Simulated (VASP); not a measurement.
# SrBe (Pm-3m) in VASP: single point with LDA

Aim: the single point of SrBe with LDA.

Program: VASP 6.6.1. These are calculated values, not measurements. Logs are shortened: lines on timing, memory, paths and dates and some standing lists are left out, and cuts for length are marked.

### Step 1. Starting point

The structure is cubic, space group Pm-3m (No. 221). The conventional cell has a = 3.690 Å, b = 3.690 Å, c = 3.690 Å, α = 90.00°, β = 90.00°, γ = 90.00°. Sr (site symmetry m-3m) has 8 Be at 3.20 Å as nearest neighbours. Be (site symmetry m-3m) is surrounded by 8 Sr at 3.20 Å.

The cell was built by a generator and needn't be a form met in nature.

### Step 2. Single point, LDA

The input, INCAR:

```
SYSTEM = SrBe
ALGO     = Normal         ! electronic algorithm
EDIFF    = 1E-6           ! SCF threshold, eV
ENCUT    = 520            ! plane-wave cutoff, eV
GGA      = CA             ! functional
ISIF     = 2              ! what is computed and relaxed
ISMEAR   = 0              ! smearing method
LASPH    = .TRUE.         ! aspherical terms in the spheres
LCHARG   = .FALSE.        ! write CHGCAR
LREAL    = .FALSE.        ! projectors in reciprocal space
LWAVE    = .FALSE.        ! write WAVECAR
NBANDS   = 13             ! bands
NELM     = 100            ! most SCF steps
PREC     = Accurate       ! precision mode
SIGMA    = 0.1            ! smearing width, eV
```

The input, KPOINTS:

```
k-points
0
G
  6 6 6
  0 0 0
```

The input, POSCAR:

```
SrBe
1.0
    3.6896200000      0.0000000000      0.0000000000
    0.0000000000      3.6896200000      0.0000000000
    0.0000000000      0.0000000000      3.6896200000
Sr Be
1 1
Direct
    0.5000000000      0.5000000000      0.5000000000
    0.0000000000      0.0000000000      0.0000000000
```

Potentials or basis: VASP PAW LDA potentials, release 64 (Sr_sv, Be).

Launch:

```bash
cat potpaw_LDA.64/Sr_sv/POTCAR potpaw_LDA.64/Be/POTCAR > POTCAR
mpirun -np 1 vasp_std > vasp.out
```

OUTCAR:

```text
SYSTEM = SrBe
   EDIFF = 1E-6
   ENCUT = 520
   GGA = CA
   ISIF = 2
   ISMEAR = 0
   LASPH = .TRUE.
   LREAL = .FALSE.
   NELM = 100
   PREC = Accurate

 ion  position               nearest neighbor table
   1  0.500  0.500  0.500-   2 3.20   2 3.20   2 3.20   2 3.20   2 3.20   2 3.20   2 3.20   2 3.20

   2  0.000  0.000  0.000-   1 3.20   1 3.20   1 3.20   1 3.20   1 3.20   1 3.20   1 3.20   1 3.20

  LATTYP: Found a simple cubic cell.
 ALAT       =     3.6896200000

  Lattice vectors:

 A1 = (   3.6896200000,   0.0000000000,   0.0000000000)
 A2 = (   0.0000000000,   3.6896200000,   0.0000000000)
 A3 = (   0.0000000000,   0.0000000000,   3.6896200000)

Analysis of symmetry for initial positions (statically):
=====================================================================
 Subroutine PRICEL returns:
 Original cell was already a primitive cell.

 Routine SETGRP: Setting up the symmetry group for a
 simple cubic supercell.

 Subroutine GETGRP returns: Found 48 space group operations
 (whereof 48 operations were pure point group operations)
 out of a pool of 48 trial point group operations.

The static configuration has the point symmetry O_h .

Analysis of symmetry for dynamics (positions and initial velocities):
=====================================================================
 Subroutine PRICEL returns:
 Original cell was already a primitive cell.

 Routine SETGRP: Setting up the symmetry group for a
 simple cubic supercell.

 Subroutine GETGRP returns: Found 48 space group operations
 (whereof 48 operations were pure point group operations)
 out of a pool of 48 trial point group operations.

The dynamic configuration has the point symmetry O_h .

 Subroutine INISYM returns: Found 48 space group operations
 (whereof 48 operations are pure point group operations),
 and found     1 'primitive' translations

----------------------------------------------------------------------------------------

                                     Primitive cell

  volume of cell :      50.2279

  direct lattice vectors                    reciprocal lattice vectors
     3.689620000  0.000000000  0.000000000     0.271030621  0.000000000  0.000000000
     0.000000000  3.689620000  0.000000000     0.000000000  0.271030621  0.000000000
     0.000000000  0.000000000  3.689620000     0.000000000  0.000000000  0.271030621

  length of vectors
     3.689620000  3.689620000  3.689620000     0.271030621  0.271030621  0.271030621

  position of ions in fractional coordinates (direct lattice)
     0.500000000  0.500000000  0.500000000
     0.000000000  0.000000000  0.000000000

  ion indices of the primitive-cell ions
   primitive index   ion index
                 1           1
                 2           2

----------------------------------------------------------------------------------------

 KPOINTS: k-points

Automatic generation of k-mesh.
 Grid dimensions read from file:
 generate k-points for:    6    6    6

 Generating k-lattice:

  Cartesian coordinates                     Fractional coordinates (reciprocal lattice)
     0.045171770  0.000000000  0.000000000     0.166666667  0.000000000  0.000000000
     0.000000000  0.045171770  0.000000000     0.000000000  0.166666667  0.000000000
     0.000000000  0.000000000  0.045171770     0.000000000  0.000000000  0.166666667

  Length of vectors
     0.045171770  0.045171770  0.045171770

  Shift w.r.t. Gamma in fractional coordinates (k-lattice)
     0.000000000  0.000000000  0.000000000

 Subroutine IBZKPT returns following result:
 ===========================================

 Found     20 irreducible k-points:

 Following reciprocal coordinates:
            Coordinates               Weight
  0.000000  0.000000  0.000000      1.000000
  0.166667  0.000000  0.000000      6.000000
  0.333333  0.000000  0.000000      6.000000
  0.500000  0.000000  0.000000      3.000000
  0.166667  0.166667  0.000000     12.000000
  0.333333  0.166667  0.000000     24.000000
[... 12 lines left out ...]
  0.500000  0.500000  0.333333      6.000000
  0.500000  0.500000  0.500000      1.000000
   k-points           NKPTS =     20   k-points in BZ     NKDIM =     20   number of bands    NBANDS=     13
   number of dos      NEDOS =    301   number of ions     NIONS =      2
   total plane-waves  NPLWV =  21952
   dimension x,y,z NGX =    28 NGY =   28 NGZ =   28
   dimension x,y,z NGXF=    56 NGYF=   56 NGZF=   56
   ions per type =               1   1
   NGX,Y,Z   is equivalent  to a cutoff of  12.62, 12.62, 12.62 a.u.
   NGXF,Y,Z  is equivalent  to a cutoff of  25.23, 25.23, 25.23 a.u.
 SYSTEM =  SrBe
   PREC   = accura    normal or accurate (medium, high low for compatibility)
   ISTART =      0    job   : 0-new  1-cont  2-samecut
   ICHARG =      2    charge: 1-file 2-atom 10-const
   ISPIN  =      1    spin polarized calculation?
   LNONCOLLINEAR =      F non collinear calculations
   LSORBIT =      F    spin-orbit coupling
   LASPH  =      T    aspherical Exc in radial PAW
   ENCUT  =  520.0 eV  38.22 Ry    6.18 a.u.   6.86  6.86  6.86*2*pi/ulx,y,z
   NELM   =    100;   NELMIN=  2; NELMDL= -5     # of ELM steps
   EDIFF  = 0.1E-05   stopping-criterion for ELM
   LREAL  =      F    real-space projection
   EDIFFG = 0.1E-04   stopping-criterion for IOM
   NSW    =      0    number of steps for IOM
   IBRION =     -1    ionic relax: 0-MD 1-quasi-New 2-CG
   NFREE  =      0    steps in history (QN), initial steepest desc. (CG)
   ISIF   =      2    stress and relaxation
   ISYM   =      2    0-nonsym 1-usesym 2-fastsym
   POTIM  = 0.5000    time-step for ionic-motion
   TEBEG  =    0.0;   TEEND  =   0.0 temperature during run
   PSTRESS=    0.0 pullay stress
   NELECT =      12.0000    total number of electrons
   NUPDOWN=      -1.0000    fix difference up-down
   EMIN   =  10.00;   EMAX   =-10.00  energy-range for DOS
   EFERMI =   0.00;   METHOD = LEGACY
   ISMEAR =     0;   SIGMA  =   0.10  broadening in eV -4-tet -1-fermi 0-gaus
   EFERMI_NEDOS =   21; number of points for ismear=-14 and -15
   IALGO  =     38    algorithm
   IMIX   =      4    mixing-type and parameters
     AMIX     =   0.40;   BMIX     =  1.00
     AMIX_MAG =   1.60;   BMIX_MAG =  1.00
  volume/ion in A,a.u.               =      25.11       169.48
  Fermi-wavevector in a.u.,A,eV,Ry     =   1.015828  1.919637 14.039947  1.031907
  Thomas-Fermi vector in A             =   2.149137
   LORBIT       =      0    0 simple, 1 ext, 2 COOP (PROOUT), +10 PAW based schemes
   GGA     = CA    functional components
   LHFCALC =     F    Hartree Fock is set to
   AEXX    =    0.0000 exact exchange contribution
   IVDW    =     0    specifies the selected vdW correction
   LEPSILON=     F    determine dielectric tensor
   LRPA    =     F    only Hartree local field effects (RPA)
 non-spin polarized calculation
 Gauss-broadening in eV      SIGMA  =   0.10
  energy-cutoff  :      520.00
  volume of cell :       50.23
 maximum number of plane-waves:      1376
 NGX is ok and might be reduce to    28
   NGX = 13   NGY = 13   NGZ = 13

 number of electron      12.0000000 magnetization

 Free energy of the ion-electron system (eV)
  ---------------------------------------------------
  ext. energy  EPLUGINS =         0.00000000
  ---------------------------------------------------
  free energy    TOTEN  =        -5.02624529 eV

  energy without entropy =       -5.02318151  energy(sigma->0) =       -5.02471340

 E-fermi :   2.2710     XC(G=0):  -8.9790

 val. band max:        2.2147300931   @ k =   0.5000   0.5000   0.1667
 cond. band min:       2.5021877650   @ k =   0.5000   0.3333   0.1667
 fundamental gap:      0.2874576719
 Fermi energy:         2.2710151751

 k-point     1 :       0.0000    0.0000    0.0000
  band No.  band energies     occupation
      1     -32.5677      2.00000
      2     -14.5281      2.00000
      3     -14.5281      2.00000
      4     -14.5281      2.00000
      5      -2.8077      2.00000
      6       3.6436      0.00000
      7       3.6436      0.00000
      8       5.9209      0.00000
      9       5.9209      0.00000
     10       5.9209      0.00000
     11       8.6876      0.00000
     12       8.6876      0.00000
     13       8.6876      0.00000

 k-point     2 :       0.1667    0.0000    0.0000
  band No.  band energies     occupation
      1     -32.5591      2.00000
      2     -14.6558      2.00000
      3     -14.5161      2.00000
      4     -14.5161      2.00000
      5      -2.4386      2.00000
      6       3.1003      0.00000
      7       3.8321      0.00000
      8       5.4786      0.00000
      9       5.4786      0.00000
     10       6.2522      0.00000
     11       8.7780      0.00000
     12       9.1707      0.00000
     13       9.1707      0.00000

 k-point     3 :       0.3333    0.0000    0.0000
  band No.  band energies     occupation
      1     -32.5419      2.00000
      2     -14.8994      2.00000
      3     -14.4921      2.00000
      4     -14.4921      2.00000
      5      -1.4517      2.00000
      6       1.6015      2.00000
      7       4.2873      0.00000
      8       4.8059      0.00000
      9       4.8059      0.00000
     10       7.8954      0.00000
     11       8.9719      0.00000
     12      10.2067      0.00000
     13      10.2067      0.00000
[... 241 lines left out ...]
 k-point    19 :       0.5000    0.5000    0.3333
  band No.  band energies     occupation
      1     -32.4757      2.00000
      2     -14.8792      2.00000
      3     -14.8792      2.00000
      4     -14.7584      2.00000
      5       0.6458      2.00000
      6       1.5669      2.00000
      7       1.5669      2.00000
      8       3.8550      0.00000
      9       6.4575      0.00000
     10       7.9257      0.00000
     11       7.9257      0.00000
     12      10.5103      0.00000
     13      11.3079      0.00000

 k-point    20 :       0.5000    0.5000    0.5000
  band No.  band energies     occupation
      1     -32.4677      2.00000
      2     -14.8604      2.00000
      3     -14.8604      2.00000
      4     -14.8604      2.00000
      5       1.2900      2.00000
      6       1.2900      2.00000
      7       1.2900      2.00000
      8       2.7824      0.00000
      9       8.3644      0.00000
     10       8.3644      0.00000
     11       8.3644      0.00000
     12      10.5558      0.00000
     13      10.5558      0.00000

------------------------ aborting loop because EDIFF is reached ----------------------------------------

  FORCE on cell =-STRESS in cart. coord.  units (eV):
  Direction    XX          YY          ZZ          XY          YZ          ZX
  --------------------------------------------------------------------------------------
  -------------------------------------------------------------------------------------
  Total       -0.3243547     -0.3243547     -0.3243547     -0.0000000     -0.0000000      0.0000000
  in kB      -10.3463179    -10.3463179    -10.3463179     -0.0000000     -0.0000000      0.0000000
  external PRESSURE =     -10.3463179 kB  Pullay stress =       0.0000000 kB

 VOLUME and BASIS-vectors are now :
 -----------------------------------------------------------------------------
  energy-cutoff  :      520.00
  volume of cell :       50.23
      direct lattice vectors                 reciprocal lattice vectors
     3.689620000  0.000000000  0.000000000     0.271030621  0.000000000  0.000000000
     0.000000000  3.689620000  0.000000000     0.000000000  0.271030621  0.000000000
     0.000000000  0.000000000  3.689620000     0.000000000  0.000000000  0.271030621

 POSITION                                       TOTAL-FORCE (eV/Angst)
 -----------------------------------------------------------------------------------
      1.84481      1.84481      1.84481         0.000000      0.000000      0.000000
      0.00000      0.00000      0.00000         0.000000      0.000000      0.000000
 -----------------------------------------------------------------------------------
    total drift:                                0.000000      0.000000      0.000000

  FREE ENERGIE OF THE ION-ELECTRON SYSTEM (eV)
  ---------------------------------------------------
  free  energy   TOTEN  =        -5.0262452888 eV

  energy  without entropy=       -5.0231815083  energy(sigma->0) =       -5.02471340
```

Wall time 5.8 s (1 thread of AMD EPYC 9R45 (Zen 5), shared host); peak memory 0.12 GiB.

What came out:

* Free energy: -5.0262 eV
* Pressure: -1.0 GPa
* Band gap on the k mesh: none (metal or under the smearing width)

Levels at points of the mesh, in eV from the Fermi level:
| k point | band 4 | band 5 | band 6 | band 7 | band 8 | band 9 |
| --- | --- | --- | --- | --- | --- | --- |
| (0.00, 0.00, 0.00) | -16.80 | -5.08 | 1.37 | 1.37 | 3.65 | 3.65 |
| (0.50, 0.00, 0.00) | -16.75 | -2.40 | -2.23 | 2.26 | 2.26 | 2.31 |
| (0.50, 0.50, 0.00) | -16.71 | -2.51 | 0.34 | 0.34 | 1.46 | 4.45 |
| (0.50, 0.50, 0.50) | -17.13 | -0.98 | -0.98 | -0.98 | 0.51 | 6.09 |
